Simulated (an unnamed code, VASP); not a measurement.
# BaSrTi2O6 in two plane-wave programs, part 3 of 3

One calculation is typed for both programs; each brings its own data sets. How far apart do they land? Of the first pair: The structure shown is the start of the unnamed-code relaxation below; VASP solves that cell, so the two are compared at the walk's first step.

VASP 6.6.1 and the unnamed code.

So far. Step 4 (Comparison): The forces differ by 13 meV/Å r.m.s., which is 7.3 % of the r.m.s. force of 0.176 eV/Å (both taken over all components). Step 5 (unnamed code: relaxation, PBEsol): This is the run of step 2 again, met here at its other cell.

**6. VASP: single point, PBEsol, relaxed cell, pair 2**

Level of this step: PBEsol, no spin polarisation; plane waves and PAW (Sr_sv, O, Ti_sv, Ba_sv) (VASP).

The same cell, functional, mesh and smearing now go to VASP, with its own data sets.

File INCAR:

```
SYSTEM = BaSrTi2O6
PREC = Accurate
ENCUT = 600
EDIFF = 1E-06
NELM = 120
ISMEAR = -1
SIGMA = 0.02
LREAL = .FALSE.
ALGO = Normal
GGA = PS
NBANDS = 144
LASPH = .TRUE.
LORBIT = 11
LWAVE = .FALSE.
LCHARG = .FALSE.
ISIF = 2
GGA_COMPAT = .FALSE.
EFERMI = MIDGAP
KPAR = 4
```

File POSCAR:

```
BaSrTi2O6
1.0
    3.9313281992      0.0000000000      0.0000000000
    0.0000000000      3.9313281992      0.0000000000
    0.0000000000      0.0000000000     23.5916796806
Sr O Ti Ba
3 18 6 3
Direct
    0.0000000000      0.0000000000      0.0394719287
    0.0000000000      0.0000000000      0.2033286070
    0.0000000000      0.0000000000      0.3671852853
    0.5000000000      0.5000000000      0.0393389868
    0.5000000000      0.0000000000      0.1214042816
    0.0000000000      0.5000000000      0.1214042816
    0.5000000000      0.5000000000      0.2033286070
    0.5000000000      0.0000000000      0.2852529324
    0.0000000000      0.5000000000      0.2852529324
    0.5000000000      0.5000000000      0.3673182272
    0.5000000000      0.0000000000      0.4478940079
    0.0000000000      0.5000000000      0.4478940079
    0.5000000000      0.5000000000      0.5339842173
    0.5000000000      0.0000000000      0.6185185716
    0.0000000000      0.5000000000      0.6185185716
    0.5000000000      0.5000000000      0.7033286070
    0.5000000000      0.0000000000      0.7881386424
    0.0000000000      0.5000000000      0.7881386424
    0.5000000000      0.5000000000      0.8726729967
    0.5000000000      0.0000000000      0.9587632062
    0.0000000000      0.5000000000      0.9587632062
    0.5000000000      0.5000000000      0.1213718735
    0.5000000000      0.5000000000      0.2852853405
    0.5000000000      0.5000000000      0.4490251081
    0.5000000000      0.5000000000      0.6185691341
    0.5000000000      0.5000000000      0.7880880800
    0.5000000000      0.5000000000      0.9576321059
    0.0000000000      0.0000000000      0.5337084141
    0.0000000000      0.0000000000      0.7033286070
    0.0000000000      0.0000000000      0.8729488000
```

File KPOINTS:

```
Automatic mesh
0
Gamma
6 6 2
0 0 0
```

PAW data sets: Sr_sv, O, Ti_sv and Ba_sv (PBE family, release 64).

Run with:

```
$ mpirun -np 4 vasp_std
```

The log of the run:

```text
[banner, memory and clock lines left out]
running    4 mpi-ranks, on    1 nodes
[...]
[... a notice as in an earlier step ...]

 [... a notice as in an earlier step ...]

 LDA part: xc-table for (Slater+PW92), standard interpolation
 POSCAR, INCAR and KPOINTS ok, starting setup
[...]
entering main loop
       N       E                     dE             d eps       ncg     rms          rms(c)
DAV:   1     0.352009772013E+04    0.35201E+04   -0.12812E+05  5760   0.203E+03
DAV:   2     0.417124198255E+03   -0.31030E+04   -0.29389E+04  5856   0.581E+02
DAV:   3    -0.253975042154E+03   -0.67110E+03   -0.64152E+03  7256   0.238E+02
DAV:   4    -0.308222178909E+03   -0.54247E+02   -0.54061E+02  8208   0.719E+01
[...]
DAV:  17    -0.251939035398E+03   -0.24625E-05   -0.90737E-06  6936   0.138E-02    0.126E-02
DAV:  18    -0.251939033715E+03    0.16831E-05   -0.73416E-06  6256   0.147E-02    0.342E-03
DAV:  19    -0.251939033860E+03   -0.14464E-06   -0.15196E-06  3520   0.445E-03
   1 F= -.25193903E+03 E0= -.25193903E+03  d E =-.850539E-20
```

From OUTCAR (step 6):

```text
  Total        2.6927335      2.6927335      2.6017997      0.0000000      0.0000000      0.0000000
  in kB       11.8322271     11.8322271     11.4326518      0.0000000      0.0000000      0.0000000
  external PRESSURE =      11.6990353 kB  Pullay stress =       0.0000000 kB

 POSITION                                       TOTAL-FORCE (eV/Angst)
 -----------------------------------------------------------------------------------
      0.00000      0.00000      0.93121        -0.000000     -0.000000      0.004805
      0.00000      0.00000      4.79686        -0.000000     -0.000000     -0.000000
      0.00000      0.00000      8.66252        -0.000000     -0.000000     -0.004805
      1.96566      1.96566      0.92807        -0.000000      0.000000      0.005989
      1.96566      0.00000      2.86413        -0.000000      0.000000      0.000057
      0.00000      1.96566      2.86413        -0.000000     -0.000000      0.000057
      1.96566      1.96566      4.79686        -0.000000      0.000000     -0.000000
      1.96566      0.00000      6.72960        -0.000000      0.000000     -0.000057
      0.00000      1.96566      6.72960        -0.000000      0.000000     -0.000057
      1.96566      1.96566      8.66565        -0.000000     -0.000000     -0.005989
      1.96566      0.00000     10.56657        -0.000000     -0.000000     -0.042617
      0.00000      1.96566     10.56657        -0.000000     -0.000000     -0.042617
      1.96566      1.96566     12.59758        -0.000000     -0.000000     -0.003574
      1.96566      0.00000     14.59189        -0.000000     -0.000000     -0.000025
[...]
-----------------------------------------------------------------------------------
    total drift:                                0.000000     -0.000000     -0.000096

  FREE ENERGIE OF THE ION-ELECTRON SYSTEM (eV)
  ---------------------------------------------------
  free  energy   TOTEN  =      -251.9390338596 eV

  energy  without entropy=     -251.9390338596  energy(sigma->0) =     -251.93903386

[... 1 part as in an earlier step ...]

[... 2 further parts left out ...]
[key lines of the parts left out:]
E-fermi :   4.8795
```

The run ends at a pressure of 1.17 GPa, with forces up to 0.043 eV/Å.

**7. Comparison**

What differs besides the data sets and the points named for the pairs above, as far as they apply: the cutoff is 420 eV in the unnamed code and 600 eV in VASP. Total energies have different zeros and are not compared.

Both answers:

```
              quantity  unnamed  VASP  difference
        pressure (GPa)    0.00   1.17       -1.17
gap on the k mesh (eV)   1.797  1.752      +0.044
```

The largest component of a force difference here is 42 meV/Å. A gap on the mesh is an upper bound, since the band edges may lie between its points.

**8. What came out**

* r.m.s. force difference (single point, PBEsol, start cell, pair 1): 13 meV/Å
* difference in pressure (single point, PBEsol, relaxed cell, pair 2): -1.2 GPa
* r.m.s. force difference (single point, PBEsol, relaxed cell, pair 2): 9.4 meV/Å
* difference in gap on the k mesh (single point, PBEsol, relaxed cell, pair 2): 0.044 eV

**Reading.** The difference in pressure is -1.2 GPa (single point, PBEsol, relaxed cell, pair 2), beyond the 1 GPa picked in this series as the mark of a large difference. What causes the difference of the single point, PBEsol, start cell, pair 1 pair stays open here. What causes the difference of the single point, PBEsol, relaxed cell, pair 2 pair stays open here. How closely two codes agree says nothing of how well the functional describes the real material.

[Lines on the potential files, build, host, timing and source positions are cut from VASP's logs without a mark.]

[Logs are printed without paths, hosts, clocks, repeated set-up lines and the standing remarks that a program may print on its own settings, such as how far it seeks lower states.]

[Hosts, paths, dates, database ids (printed as entryN), source tags and the programs' standing remarks are cut or masked in the printed files.]

[VASP runs that did not converge can be left out without a line of their own.]
